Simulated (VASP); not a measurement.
A convergence study with VASP on Sc (space group no. 194 when undisturbed): a few settings are varied, all else stays as given below, so the limit is that of these other settings. One atom is moved off its site, so that forces are finite.

```
Sc
1.0
    1.65996    -2.87514     0.00000
    1.65996     2.87514     0.00000
    0.00000     0.00000     5.28581
Sc
2
Direct
  0.33333   0.66667   0.25946
  0.66667   0.33333   0.75000
```

These are PBE GGA, VASP's PBE PAW potentials (set 64) (plane waves; VASP) values and carry that method's errors. The last row used: 300 eV cut-off, 11×11×6 Γ-centred mesh, Fermi-Dirac smearing of 0.10 eV, potentials Sc_sv.

| setting | E (eV/atom) | largest force (eV/Å) | irreducible k-points |
|---|---|---|---|
| NBANDS = 12 | -6.2440 | 0.172 | 84 |
| NBANDS = 13 | -6.2439 | 0.171 | 84 |
| NBANDS = 14 | -6.2438 | 0.172 | 84 |
| NBANDS = 15 | -6.2438 | 0.172 | 84 |
| NBANDS = 17 | -6.2438 | 0.172 | 84 |
| NBANDS = 21 | -6.2438 | 0.172 | 84 |
| NBANDS = 27 | -6.2438 | 0.172 | 84 |
| NBANDS = 43 | -6.2438 | 0.172 | 84 |

VASP warned of too few bands at NBANDS = 12; NBANDS = 13; NBANDS = 14.

Left out are rungs that failed or repeat a setting and relaxations that didn't move; long series are thinned to 24 rows.

The structure is a typed Sc crystal (space group no. 194). The cell was not relaxed at this level, it is distorted from the ideal structure.
